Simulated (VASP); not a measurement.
Calculation: HSE06 screened hybrid, VASP's PBE PAW potentials (set 64) (plane waves; VASP 6.6.1).

VASP input:

File POSCAR:
```
AlGa35N36
10.5562840
  0.4611772374  -0.7987823951   0.0000000000
  0.4611772374   0.7987823951   0.0000000000
  0.0000000000   0.0000000000   0.9999999982
Ga N Al
35 36 1
Direct
  0.2221484927   0.1111421251   0.2502443305
  0.1113562430   0.2225172810   0.9998285103
  0.2219446568   0.1106669666   0.7497763142
  0.1117553591   0.2229096968   0.4997359140
  0.2225740219   0.4447902277   0.2513870193
  0.1113001334   0.5553769174   0.9999090883
  0.2234392590   0.4448380489   0.7488617442
  0.1115981819   0.5549088390   0.5000113338
  0.2221562794   0.7775529259   0.2503299119
  0.1109932337   0.8887449488   0.9999738848
  0.2221279022   0.7775258202   0.7498677095
  0.1107513543   0.8883980138   0.4998508945
  0.5556507434   0.1111831870   0.2503986339
  0.4445726758   0.2225723198   0.0001653215
  0.5552166068   0.1106622455   0.7500486109
  0.4442323187   0.2226709211   0.4999402147
  0.5548221590   0.4448668943   0.2516111804
  0.4443797717   0.5555039415   0.0001880625
  0.5542979434   0.4446921261   0.7487620738
  0.5551738966   0.7769674689   0.2515395730
  0.4445611800   0.8886147896   0.0002428128
  0.5543558741   0.7757246552   0.7489094486
  0.4443168551   0.8871847212   0.4999658940
  0.8887812013   0.1110248921   0.2502352684
  0.7777191827   0.2222133073   0.9998744460
  0.8888263671   0.1109056780   0.7499043723
  0.7775332203   0.2219488318   0.4999520920
  0.8886342167   0.4444917598   0.2503875774
  0.7771467929   0.5552698672   0.0002194521
  0.8887572668   0.4444278345   0.7499887699
  0.7757981164   0.5548507686   0.5000224168
  0.8888634355   0.7778573598   0.2503964089
  0.7772785663   0.8885375073   0.9998496165
  0.8882516270   0.7772954770   0.7499823984
  0.7761259813   0.8873052327   0.5000637227
  0.2218905364   0.1106209596   0.4382853955
  0.1113369353   0.2228032012   0.1886201940
  0.2222392193   0.1110389060   0.9382151194
  0.1110304809   0.2220254052   0.6881943623
  0.2286540482   0.4474875929   0.4406773300
  0.1110709062   0.5552328343   0.1885033144
  0.2225969239   0.4445504828   0.9373403166
  0.1109802242   0.5552048835   0.6883904519
  0.2219204612   0.7772505055   0.4383629328
  0.1111443710   0.8888289246   0.1883042883
  0.2223179640   0.7777863746   0.9382785194
  0.1106482369   0.8883935228   0.6882355325
  0.5551154297   0.1103596087   0.4385554887
  0.4447702432   0.2229341528   0.1888052105
  0.5553246858   0.1109555929   0.9384586448
  0.4441958841   0.2218312174   0.6882028760
  0.5513546501   0.4472043697   0.4408679586
  0.4440857370   0.5554788021   0.1881101820
  0.5551786526   0.4445279818   0.9373042909
  0.4440456321   0.5550342440   0.6810768021
  0.5516170946   0.7699892706   0.4407469266
  0.4447663396   0.8885840191   0.1888715580
  0.5551242749   0.7771620677   0.9373688846
  0.4442837422   0.8884443982   0.6882750135
  0.8885031879   0.1104638283   0.4385192818
  0.7778330648   0.2223459294   0.1882458437
  0.8888726152   0.1109618997   0.9383059487
  0.7776040328   0.2220293841   0.6883244470
  0.8885070846   0.4444001396   0.4386132264
  0.7768542873   0.5552807782   0.1888733187
  0.8887789994   0.4445998230   0.9383729671
  0.7771596541   0.5550702956   0.6883252270
  0.8884563439   0.7773089813   0.4384451778
  0.7771775083   0.8885308406   0.1885814395
  0.8886821284   0.7775702728   0.9383417320
  0.7772343715   0.8885287517   0.6883891849
  0.4438329322   0.5548471601   0.4991395888
```

**INCAR**
```
# general
SYSTEM   = AlGa35N36
PREC     = Normal
ENCUT    = 400   # plane-wave cut-off (eV)
LREAL    = Auto   # projection in real space or not
LASPH    = .TRUE.   # aspherical one-centre terms
ISYM     = 0
NELECT   = 287.0

# electronic loop
EDIFF    = 1E-5   # SCF stop (eV)
NELM     = 50   # most electronic steps
NELMIN   = 4
ALGO     = Normal
LMAXMIX  = 4

# smearing
ISMEAR   = 0   # Gaussian
SIGMA    = 0.05   # width (eV)

# functional
GGA      = PE
LHFCALC  = .TRUE.
AEXX     = 0.25
HFSCREEN = 0.2   # 1/Angstrom
PRECFOCK = Fast

# spin
ISPIN    = 2   # spin-polarised
MAGMOM   = 72*0.0139
NUPDOWN  = 1

# ions
ISIF     = 0

# output
LWAVE    = .FALSE.
LCHARG   = .FALSE.
LORBIT   = 10
```

KPOINTS:
```
K-points
0
Gamma
1 1 1
```

POTCAR, in this order: Ga N Al (PBE.64 set). Program: vasp_gam. Read from the step before: WAVECAR.

Output of the run:

### OUTCAR
```
 ion  position               nearest neighbor table
   1  0.222  0.111  0.250-  36 1.99  45 1.99  37 1.99  49 1.99   4 3.23  16 3.23  12 3.24  14 3.24
                            10 3.24   2 3.24  17 3.24  32 3.25  24 3.25   5 3.25  13 3.25   9 3.25
   2  0.111  0.223  1.000-  38 1.98  42 1.99  62 1.99  37 1.99  26 3.24   3 3.24   1 3.24   6 3.24
                            24 3.24  18 3.24  14 3.24   7 3.25  25 3.25  10 3.25   5 3.25  33 3.25
   3  0.222  0.111  0.750-  51 1.98  47 1.98  39 1.98  38 1.99  16 3.24  12 3.24  10 3.24   4 3.24
                             2 3.24  14 3.24  19 3.24  11 3.24  26 3.24  15 3.24   7 3.25  34 3.25
   4  0.112  0.223  0.500-  36 1.98  39 1.99  60 1.99  40 1.99   5 3.22   7 3.23   1 3.23  72 3.23
                             8 3.23  24 3.24   3 3.24  16 3.24  26 3.24  27 3.25  12 3.25  35 3.27
   5  0.223  0.445  0.251-  53 1.98  37 1.99  41 1.99  40 2.00  72 3.21   8 3.22   4 3.22  17 3.23
                            20 3.24   9 3.24  18 3.24   1 3.25   6 3.25  24 3.25  28 3.25   2 3.25
   6  0.111  0.555  1.000-  46 1.99  66 1.99  42 1.99  41 1.99  11 3.24  30 3.24   9 3.24   2 3.24
                            18 3.24  28 3.24  21 3.24  25 3.25  10 3.25   5 3.25   7 3.25  29 3.25
   7  0.223  0.445  0.749-  43 1.98  39 1.98  42 1.99  55 1.99  22 3.22  19 3.22   8 3.23  72 3.23
                             4 3.23  18 3.24   2 3.25  11 3.25   3 3.25   6 3.25  26 3.25  30 3.26
   8  0.112  0.555  0.500-  44 1.98  43 1.99  64 1.99  40 1.99   5 3.22   7 3.23   4 3.23  72 3.24
                             9 3.24  28 3.24  11 3.24  23 3.24  30 3.24  27 3.25  12 3.25  31 3.27
   9  0.222  0.778  0.250-  44 1.98  41 1.99  45 1.99  57 1.99  12 3.23  23 3.23   8 3.24  21 3.24
                             6 3.24  10 3.24   5 3.24  28 3.25  20 3.25  32 3.25  13 3.25   1 3.25
  10  0.111  0.889  1.000-  46 1.98  70 1.98  38 1.98  45 1.99   3 3.24  11 3.24  34 3.24   1 3.24
                            32 3.24   9 3.24   6 3.25   2 3.25  33 3.25  21 3.25  29 3.25  14 3.25
  11  0.222  0.778  0.750-  59 1.98  43 1.98  47 1.98  46 1.99  23 3.24   6 3.24  12 3.24   8 3.24
                            10 3.24  21 3.24  15 3.24  22 3.24   3 3.24  30 3.24   7 3.25  34 3.25
  12  0.111  0.888  0.500-  36 1.98  68 1.98  44 1.98  47 1.99  32 3.23   9 3.23   1 3.24   3 3.24
                            11 3.24  34 3.24  16 3.25   8 3.25   4 3.25  35 3.25  23 3.25  31 3.25
...
```

**OSZICAR**
```
       N       E                     dE             d eps       ncg     rms          rms(c)
DAV:   1    -0.532243707336E+03   -0.53224E+03   -0.22424E+01   724   0.123E+01    0.110E+01
DAV:   2    -0.532410968668E+03   -0.16726E+00   -0.70937E-01   864   0.145E+00    0.877E+00
DAV:   3    -0.532391970253E+03    0.18998E-01   -0.23810E-02   880   0.394E-01    0.577E+00
DAV:   4    -0.532407281751E+03   -0.15311E-01   -0.41510E-02   824   0.400E-01    0.339E+00
DAV:   5    -0.532401279432E+03    0.60023E-02   -0.81022E-03   856   0.193E-01    0.196E+00
DAV:   6    -0.532398830091E+03    0.24493E-02   -0.17003E-03   896   0.965E-02    0.112E+00
DAV:   7    -0.532397989906E+03    0.84018E-03   -0.48739E-04   832   0.561E-02    0.641E-01
DAV:   8    -0.532397722414E+03    0.26749E-03   -0.16325E-04   864   0.306E-02    0.364E-01
DAV:   9    -0.532397640739E+03    0.81675E-04   -0.58925E-05   712   0.168E-02    0.207E-01
DAV:  10    -0.532397620390E+03    0.20349E-04   -0.33784E-05   488   0.113E-02    0.119E-01
DAV:  11    -0.532397619122E+03    0.12678E-05   -0.27080E-05   440   0.736E-03
   1 F= -.53239762E+03 E0= -.53239762E+03  d E =-.520386E-06  mag=     1.0000
```

OUTCAR:
```
------------------------ aborting loop because EDIFF is reached ----------------------------------------
  volume of cell :      866.68
      direct lattice vectors                 reciprocal lattice vectors
     4.868317892 -8.432173817  0.000000000     0.102704879 -0.059296690  0.000000000
     4.868317892  8.432173817  0.000000000     0.102704879  0.059296690  0.000000000
     0.000000000  0.000000000 10.556283981     0.000000000  0.000000000  0.094730305
  FREE ENERGIE OF THE ION-ELECTRON SYSTEM (eV)
  ---------------------------------------------------
  free  energy   TOTEN  =      -532.3976191220 eV

  energy  without entropy=     -532.3976186016  energy(sigma->0) =     -532.39761886

  exchange ACFDT corr.  =         0.00000000  see jH, gK, PRB 81, 115126

 total charge

# of ion       s       p       d       tot
------------------------------------------
    1        1.009   1.388   0.378   2.774
    2        1.007   1.382   0.376   2.765
    3        1.009   1.389   0.378   2.775
    4        1.005   1.377   0.374   2.756
    5        1.007   1.381   0.375   2.763
    6        1.007   1.382   0.375   2.765
    7        1.007   1.381   0.375   2.763
    8        1.006   1.378   0.374   2.757
    9        1.009   1.388   0.378   2.775
   10        1.008   1.387   0.377   2.773
   11        1.009   1.389   0.378   2.775
   12        1.008   1.389   0.378   2.775
   13        1.008   1.386   0.377   2.772
   14        1.008   1.383   0.375   2.766
   15        1.008   1.386   0.377   2.771
   16        1.006   1.379   0.374   2.758
   17        1.007   1.382   0.375   2.764
   18        1.010   1.392   0.379   2.782
   19        1.007   1.380   0.375   2.762
   20        1.007   1.381   0.375   2.763
   21        1.008   1.383   0.376   2.766
   22        1.007   1.380   0.375   2.762
   23        1.005   1.377   0.374   2.757
   24        1.008   1.386   0.377   2.772
   25        1.008   1.387   0.377   2.773
   26        1.008   1.387   0.378   2.773
   27        1.009   1.388   0.379   2.775
   28        1.008   1.387   0.377   2.772
   29        1.008   1.383   0.375   2.766
   30        1.008   1.387   0.377   2.773
   31        1.006   1.378   0.374   2.758
   32        1.009   1.388   0.378   2.774
   33        1.007   1.383   0.376   2.766
   34        1.008   1.388   0.378   2.774
   35        1.005   1.378   0.374   2.757
   36        1.227   2.450   0.000   3.677
   37        1.227   2.446   0.000   3.673
   38        1.227   2.447   0.000   3.674
   39        1.227   2.448   0.000   3.675
   40        1.227   2.472   0.000   3.699
   41        1.227   2.446   0.000   3.673
   42        1.227   2.447   0.000   3.674
   43        1.227   2.448   0.000   3.675
   44        1.227   2.450   0.000   3.677
   45        1.227   2.447   0.000   3.674
   46        1.227   2.447   0.000   3.674
   47        1.227   2.448   0.000   3.675
   48        1.227   2.446   0.000   3.673
   49        1.227   2.446   0.000   3.673
   50        1.227   2.447   0.000   3.674
   51        1.227   2.449   0.000   3.676
   52        1.227   2.472   0.000   3.699
   53        1.227   2.451   0.000   3.678
   54        1.227   2.446   0.000   3.673
   55        1.226   2.472   0.000   3.699
   56        1.227   2.472   0.000   3.699
   57        1.227   2.446   0.000   3.673
   58        1.227   2.447   0.000   3.674
   59        1.227   2.449   0.000   3.676
   60        1.227   2.446   0.000   3.673
   61        1.227   2.447   0.000   3.675
   62        1.227   2.447   0.000   3.674
   63        1.227   2.447   0.000   3.675
   64        1.227   2.445   0.000   3.673
   65        1.227   2.446   0.000   3.673
   66        1.227   2.447   0.000   3.674
   67        1.227   2.448   0.000   3.676
   68        1.227   2.450   0.000   3.677
   69        1.227   2.446   0.000   3.673
   70        1.227   2.447   0.000   3.675
   71        1.227   2.448   0.000   3.675
   72        0.407   0.429   0.000   0.836
--------------------------------------------------
tot         79.841 137.073  13.173 230.087

 magnetization (x)

# of ion       s       p       d       tot
------------------------------------------
    1       -0.002  -0.002   0.004   0.000
    2       -0.002  -0.002   0.004   0.000
    3       -0.002  -0.002   0.004   0.000
    4       -0.002  -0.002   0.003  -0.001
    5       -0.002  -0.001   0.004   0.000
    6       -0.003  -0.002   0.005   0.000
    7       -0.002  -0.002   0.004  -0.000
    8       -0.002  -0.002   0.003  -0.000
    9       -0.002  -0.002   0.004   0.000
   10       -0.003  -0.002   0.005   0.000
   11       -0.002  -0.002   0.004   0.000
   12       -0.002  -0.002   0.004  -0.000
   13       -0.002  -0.002   0.004   0.000
...
```
(Selected blocks of OUTCAR.)

File OUTCAR:
```
 val. band max:        1.8269699941   @ k =   0.0000   0.0000   0.0000

 cond. band min:       2.1571878433   @ k =   0.0000   0.0000   0.0000


 Fermi energy:         2.0606200232

 spin component 1

 k-point     1 :       0.0000    0.0000    0.0000
  band No.  band energies     occupation
      1     -15.1611      1.00000
      2     -14.2517      1.00000
      3     -14.2400      1.00000
      4     -13.8285      1.00000
      5     -13.8260      1.00000
      6     -13.8235      1.00000
      7     -13.8141      1.00000
      8     -13.8115      1.00000
      9     -13.7961      1.00000
     10     -13.1363      1.00000
     11     -13.1329      1.00000
     12     -13.1318      1.00000
     13     -13.1295      1.00000
     14     -13.1282      1.00000
     15     -13.1242      1.00000
     16     -13.1193      1.00000
     17     -13.1184      1.00000
     18     -13.1174      1.00000
     19     -13.1146      1.00000
     20     -13.1134      1.00000
     21     -13.1018      1.00000
     22     -12.8940      1.00000
     23     -12.3992      1.00000
     24     -12.3980      1.00000
     25     -12.3825      1.00000
     26     -12.3809      1.00000
     27     -12.3624      1.00000
     28     -12.3605      1.00000
     29     -12.3503      1.00000
     30     -12.3488      1.00000
     31     -12.2516      1.00000
     32     -12.2456      1.00000
     33     -12.2383      1.00000
     34     -12.2363      1.00000
     35     -12.2358      1.00000
     36     -12.2265      1.00000
     37      -5.3158      1.00000
     38      -4.4940      1.00000
     39      -4.4933      1.00000
     40      -4.4730      1.00000
     41      -4.4665      1.00000
     42      -4.2557      1.00000
     43      -4.2540      1.00000
     44      -4.2436      1.00000
     45      -4.2293      1.00000
     46      -4.2241      1.00000
     47      -4.2021      1.00000
     48      -3.9619      1.00000
     49      -3.9577      1.00000
...
```

The cell is charged, with a uniform compensating background. The supercell is sampled at Γ alone, which is coarse: total energies, pressure and levels can be off, energies of defects by several tenths of an eV.

The cell is a supercell with a defect, built from GaN (wurtzite): Al_Ga, charge +1. Al has as many valence electrons as Ga, so the missing electron leaves a hole in the host's valence band, spread over the N atoms, and not a charge state bound to the defect. The "cond. band min" printed above is this empty valence level; the gap to the true conduction band is much wider. The cell's shape comes from a PBE relaxation.
